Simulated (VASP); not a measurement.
Output of a VASP run:

OSZICAR:
```
       N       E                     dE             d eps       ncg     rms          rms(c)
DAV:   1     0.613590764394E+03    0.61359E+03   -0.27718E+04  1496   0.229E+03
DAV:   2     0.515759236703E+02   -0.56201E+03   -0.53842E+03  1682   0.536E+02
DAV:   3    -0.127709556392E+02   -0.64347E+02   -0.64007E+02  1705   0.194E+02
DAV:   4    -0.141127736619E+02   -0.13418E+01   -0.13404E+01  1691   0.302E+01
DAV:   5    -0.141251588800E+02   -0.12385E-01   -0.12385E-01  1719   0.279E+00    0.146E+01
DAV:   6    -0.113306121528E+02    0.27945E+01   -0.84818E+00  2376   0.473E+01    0.892E+00
DAV:   7    -0.114475798325E+02   -0.11697E+00   -0.22354E+00  1516   0.108E+01    0.551E+00
DAV:   8    -0.114710468502E+02   -0.23467E-01   -0.73945E-01  2352   0.183E+01    0.193E+00
DAV:   9    -0.114045151255E+02    0.66532E-01   -0.24224E-01  2510   0.151E+01    0.239E-01
DAV:  10    -0.114093597605E+02   -0.48446E-02   -0.58828E-02  2166   0.271E+00    0.239E-01
DAV:  11    -0.114087232722E+02    0.63649E-03   -0.48606E-03  2278   0.141E+00    0.706E-02
DAV:  12    -0.114088284310E+02   -0.10516E-03   -0.12753E-03  1551   0.257E-01    0.318E-02
DAV:  13    -0.114088058845E+02    0.22546E-04   -0.73863E-05  2086   0.151E-01    0.549E-03
DAV:  14    -0.114088064009E+02   -0.51642E-06   -0.75789E-06  1662   0.944E-02
   1 F= -.11408806E+02 E0= -.11408806E+02  d E =-.114088E+02
       N       E                     dE             d eps       ncg     rms          rms(c)
DAV:   1    -0.118671360895E+02   -0.45833E+00   -0.77304E+00  1824   0.401E+01    0.515E+00
DAV:   2    -0.114623388267E+02    0.40480E+00   -0.15135E+00  1829   0.141E+01    0.154E+00
DAV:   3    -0.114308461866E+02    0.31493E-01   -0.44129E-02  1678   0.712E+00    0.852E-01
DAV:   4    -0.114208837627E+02    0.99624E-02   -0.14578E-02  2398   0.259E+00    0.179E-01
DAV:   5    -0.114210183762E+02   -0.13461E-03   -0.62756E-03  1509   0.839E-01    0.496E-02
DAV:   6    -0.114210003392E+02    0.18037E-04   -0.13454E-04  1819   0.238E-01    0.180E-02
DAV:   7    -0.114210090971E+02   -0.87579E-05   -0.30866E-05  2086   0.714E-02    0.588E-03
DAV:   8    -0.114210089671E+02    0.13003E-06   -0.78721E-06  1593   0.242E-02
   2 F= -.11421009E+02 E0= -.11421009E+02  d E =-.122026E-01
       N       E                     dE             d eps       ncg     rms          rms(c)
DAV:   1    -0.114416784739E+02   -0.20669E-01   -0.33712E-01  1846   0.826E+00    0.109E+00
DAV:   2    -0.114237017062E+02    0.17977E-01   -0.69862E-02  1813   0.302E+00    0.317E-01
DAV:   3    -0.114223659253E+02    0.13358E-02   -0.18809E-03  1670   0.147E+00    0.174E-01
DAV:   4    -0.114219381528E+02    0.42777E-03   -0.74478E-04  2439   0.538E-01    0.385E-02
DAV:   5    -0.114219427295E+02   -0.45767E-05   -0.25378E-04  1551   0.198E-01    0.107E-02
DAV:   6    -0.114219421494E+02    0.58010E-06   -0.89308E-06  1664   0.730E-02
   3 F= -.11421942E+02 E0= -.11421942E+02  d E =-.131357E-01
```

OUTCAR:
```
------------------------ aborting loop because EDIFF is reached ----------------------------------------
  FORCE on cell =-STRESS in cart. coord.  units (eV):
  Direction    XX          YY          ZZ          XY          YZ          ZX
  --------------------------------------------------------------------------------------
  Total       -0.0383407     -0.0383407      0.0137379      0.0000000      0.0000000      0.0000000
  in kB       -0.8612696     -0.8612696      0.3086032      0.0000000      0.0000000      0.0000000
  external PRESSURE =      -0.4713120 kB  Pullay stress =       0.0000000 kB
  volume of cell :       71.32
      direct lattice vectors                 reciprocal lattice vectors
     4.744991106  0.000000000  0.000000000     0.210748551 -0.000000000  0.000000000
     0.000000000  4.744991106  0.000000000    -0.000000000  0.210748551  0.000000000
     0.000000000  0.000000000  3.167825066     0.000000000  0.000000000  0.315673997
 POSITION                                       TOTAL-FORCE (eV/Angst)
 -----------------------------------------------------------------------------------
      0.00000      0.00000      0.00000        -0.000000      0.000000      0.000000
      2.37250      2.37250      1.58391        -0.000000      0.000000      0.000000
      1.43784      1.43784      0.00000         0.011755      0.011755     -0.000000
      3.81033      0.93466      1.58391         0.011755     -0.011755      0.000000
      0.93466      3.81033      1.58391        -0.011755      0.011755      0.000000
      3.30716      3.30716      0.00000        -0.011755     -0.011755      0.000000
 -----------------------------------------------------------------------------------
    total drift:                                0.000000      0.000000     -0.000000
  FREE ENERGIE OF THE ION-ELECTRON SYSTEM (eV)
  ---------------------------------------------------
  free  energy   TOTEN  =       -11.4219421494 eV

  energy  without entropy=      -11.4219421494  energy(sigma->0) =      -11.42194215

 reached required accuracy - stopping structural energy minimisation
```
(Selected blocks of OUTCAR.)

**POSCAR**
```
ZnF2
1
    4.7138815112    -0.0000000000     0.0000000000
    0.0000000000     4.7138815112     0.0000000000
    0.0000000000     0.0000000000     3.1398455115
Zn F
2 4
Direct
  0.0000000000   0.0000000000   1.0000000000
  0.5000000000   0.5000000000   0.5000000000
  0.3031691144   0.3031691144   1.0000000000
  0.8031691144   0.1968308856   0.5000000000
  0.1968308856   0.8031691144   0.5000000000
  0.6968308856   0.6968308856   0.0000000000
```

### Question
Reconstruct the remaining input files.

### Answer
One answer among several that fit: the input of the run itself, rev-vdW-DF2, plane waves, VASP's PBE PAW potentials (set 64).

### INCAR
```
SYSTEM = ZnF2
PREC = Accurate; ENCUT = 520; LREAL = .False.
LASPH = .True.
EDIFF = 1E-6; NELM = 100; ALGO = Normal
LMAXMIX = 4
ISMEAR = 0; SIGMA = 0.05
GGA = MK; LUSE_VDW = .True.; AGGAC = 0.0
PARAM1 = 0.1234568; PARAM2 = 0.7114; ZAB_VDW = -1.8867
IBRION = 2; NSW = 60; ISIF = 3
EDIFFG = -0.02
LWAVE = .False.; LCHARG = .False.
```

**KPOINTS**
```
K-points
0
Gamma
4 4 6
0 0 0
```

POTCAR, in this order: Zn F (PBE.64 set). Program: vasp_std.

Energy and stress use the plane-wave basis of the starting cell.

The compound is ZnF2 in the rutile structure. This run relaxes it. Symmetry was kept, so distortions that lower it aren't found. The start is the result of an earlier pass.
